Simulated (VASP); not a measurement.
A convergence study with VASP on Be (hcp): a few settings are varied, all else stays as given below, so the limit is that of these other settings. The cell's lengths are 1 % over those of the tabulated start and one atom is moved, so it is off equilibrium.

```yaml
crystal:
  lattice:
    - [1.15645, -2.00303, 0.00000]
    - [1.15645, 2.00303, 0.00000]
    - [0.00000, 0.00000, 3.61580]
  atoms:
    - { symbol: Be, position: [0.33333, 0.66667, 0.25000] }
    - { symbol: Be, position: [0.69287, 0.35953, 0.75000] }
```

Calculation: PBE GGA, VASP's PBE PAW potentials (set 64) (plane waves; VASP). The last row used: ADDGRID = .TRUE., 500 eV cut-off, 20×20×11 Γ-centred mesh, first-order Methfessel-Paxton smearing of 0.10 eV, potentials Be.

| setting | E (eV/atom) | pressure (GPa) | largest force (eV/Å) | plane waves |
|---|---|---|---|---|
| ADDGRID = unset, ENCUT = 200, PREC = Low | -3.7345 | -7.86 | 0.201 | 116 |
| ADDGRID = unset, ENCUT = 200, PREC = Normal | -3.7345 | -7.85 | 0.201 | 116 |
| ADDGRID = .TRUE., ENCUT = 200, PREC = Normal | -3.7345 | -7.85 | 0.201 | 116 |
| ADDGRID = .TRUE., ENCUT = 200, PREC = Accurate | -3.7353 | -7.82 | 0.201 | 116 |
| ADDGRID = unset, ENCUT = 300, PREC = Low | -3.7533 | -6.09 | 0.203 | 214 |
| ADDGRID = unset, ENCUT = 300, PREC = Normal | -3.7534 | -6.09 | 0.203 | 214 |
| ADDGRID = .TRUE., ENCUT = 300, PREC = Normal | -3.7534 | -6.09 | 0.203 | 214 |
| ADDGRID = .TRUE., ENCUT = 300, PREC = Accurate | -3.7534 | -6.08 | 0.203 | 214 |
| ADDGRID = unset, ENCUT = 400, PREC = Low | -3.7542 | -6.17 | 0.203 | 315 |
| ADDGRID = unset, ENCUT = 400, PREC = Normal | -3.7542 | -6.17 | 0.203 | 315 |
| ADDGRID = .TRUE., ENCUT = 400, PREC = Normal | -3.7542 | -6.17 | 0.203 | 315 |
| ADDGRID = .TRUE., ENCUT = 400, PREC = Accurate | -3.7542 | -6.17 | 0.203 | 315 |
| ADDGRID = unset, ENCUT = 500, PREC = Low | -3.7548 | -6.15 | 0.203 | 439 |
| ADDGRID = unset, ENCUT = 500, PREC = Normal | -3.7548 | -6.15 | 0.203 | 439 |
| ADDGRID = .TRUE., ENCUT = 500, PREC = Normal | -3.7548 | -6.15 | 0.203 | 439 |
| ADDGRID = .TRUE., ENCUT = 500, PREC = Accurate | -3.7548 | -6.15 | 0.203 | 439 |

Left out are rungs that failed or repeat a setting and relaxations that didn't move; long series are thinned to 24 rows.

The compound is Be in the hcp structure. The cell was not relaxed at this level, it is distorted from the ideal structure.
